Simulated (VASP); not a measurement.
Write the native input for VASP 6.6.1 that does the following.

```yaml
Task: single point
Functional: LDA
Potentials_or_basis: VASP PAW LDA potentials, release 64 (Ag, Sn_d)
Cutoff: 520 eV
k_mesh: 3 × 3 × 3
Occupations: fermi-dirac, width 0.1 eV
Spin: no spin polarisation
Dipole_correction: no
Further_INCAR_settings: ALGO = Fast; EDIFF = 1e-06; NBANDS = 33
```

The structure of AgSn (a cell with a defect) lies in POSCAR:

```
AgSn
1.0
    0.0010130000      4.7049860000      0.0033110000
    4.7159200000      0.0010130000     -0.0023060000
    2.3612320000      2.3490290000     -5.6520240000
Ag Sn
2 2
Direct
    0.7542741176      0.2288015508      0.4979964319
    0.2499483802      0.7597214094      0.4742801272
    0.3850362459      0.3541272923      0.3204831114
    0.6859434905      0.6663439335      0.6505762484
```

The cell was built by a generator and needn't be a form met in nature.

The input as run:

INCAR

```
SYSTEM = AgSn
PREC = Accurate
ENCUT = 520
EDIFF = 1E-6
ISMEAR = -1
SIGMA = 0.1
LREAL = .FALSE.
LASPH = .TRUE.
NELM = 100
ALGO = Fast
ISIF = 2
LWAVE = .FALSE.
LCHARG = .TRUE.
LELF = .TRUE.
LVHAR = .TRUE.
NBANDS = 33
```

KPOINTS

```
Automatic mesh
0
G
  3 3 3
  0 0 0
```

Potentials or basis: VASP PAW LDA potentials, release 64 (Ag, Sn_d).

Command:

```bash
$ cat potpaw_LDA.64/Ag/POTCAR potpaw_LDA.64/Sn_d/POTCAR > POTCAR
$ mpirun -np 1 vasp_std > vasp.out
```

It gave:

```
Pressure               : 9.6 GPa
Largest force          : 3.402 eV/Å
Band gap on the k mesh : none (metal or under the smearing width)
```

Caveat: the k mesh is coarse (spacing up to 0.48 Å⁻¹), so the values aren't converged.

Run time: 41 s on 1 thread of Intel(R) Xeon(R) Platinum 8488C (Sapphire Rapids) (shared host), peak memory 0.21 GiB.
